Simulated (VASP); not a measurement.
Given:

```
CuGa3Y
1.0
   -2.00941     2.00941     5.29024
    2.00941    -2.00941     5.29024
    2.00941     2.00941    -5.29024
Y Ga Cu
1 3 1
Direct
  0.00000   0.00000   0.00000
  0.61332   0.61332   0.00000
  0.38668   0.38668   0.00000
  0.75000   0.25000   0.50000
  0.25000   0.75000   0.50000
```

All values below come from PBEsol GGA, VASP's PBE PAW potentials (set 64) (plane waves; VASP). Numerical set-up: 400 eV cut-off, 12×12×12 Γ-centred mesh, tetrahedra with Blöchl corrections, potentials Y_sv Ga_d Cu.

Problem. Tabulate the total density of states (states/eV per cell) against energy (eV; zero at the valence-band maximum or, without a gap, the Fermi level).

Solution. 
(E (eV), DOS (states/eV)): (-9.99, 0.72); (-9.78, 0.76); (-9.68, 0.78); (-9.46, 0.81); (-9.35, 0.85); (-9.14, 0.98); (-8.93, 1.41); (-8.82, 1.08); (-8.61, 0.86); (-8.50, 0.82); (-8.29, 0.82); (-8.07, 1.06); (-7.97, 1.28); (-7.75, 1.47); (-7.65, 1.39); (-7.43, 1.29); (-7.22, 1.24); (-7.11, 1.29); (-6.90, 0.77); (-6.79, 0.67); (-6.58, 0.50); (-6.47, 0.43); (-6.26, 0.33); (-6.04, 0.27); (-5.94, 0.86); (-5.72, 1.72); (-5.62, 1.93); (-5.40, 2.14); (-5.19, 1.23); (-5.08, 0.88); (-4.87, 0.65); (-4.76, 0.61); (-4.55, 0.43); (-4.33, 0.87); (-4.23, 2.78); (-4.01, 4.58); (-3.91, 3.30); (-3.69, 9.42); (-3.48, 10.4); (-3.37, 7.54); (-3.16, 8.17); (-3.05, 2.68); (-2.84, 3.09); (-2.63, 4.13); (-2.52, 3.03); (-2.31, 2.26); (-2.20, 2.11); (-1.99, 2.32); (-1.77, 3.60); (-1.67, 3.34); (-1.45, 2.68); (-1.34, 2.45); (-1.13, 2.47); (-0.92, 2.38); (-0.81, 2.22); (-0.60, 1.78); (-0.49, 1.46); (-0.28, 1.34); (-0.06, 1.11); (0.04, 0.96); (0.26, 0.98); (0.36, 1.10); (0.58, 1.13); (0.69, 1.02); (0.90, 1.56); (1.11, 1.87); (1.22, 2.08); (1.43, 2.41); (1.54, 2.15); (1.75, 1.76); (1.97, 2.74); (2.07, 3.53); (2.29, 4.23); (2.39, 4.18); (2.61, 2.63); (2.82, 3.18); (2.93, 3.34); (3.14, 2.76); (3.25, 3.03); (3.46, 3.41)
Within 2 eV below the Fermi level the largest weight inside VASP's projection spheres is Ga p, then Y d.

The structure comes from a computed database's YGa3Cu entry (I-4m2); how it stands against other phases isn't given here. It was relaxed first. The electron count is odd and the run is not spin-polarised, which forces a metal.
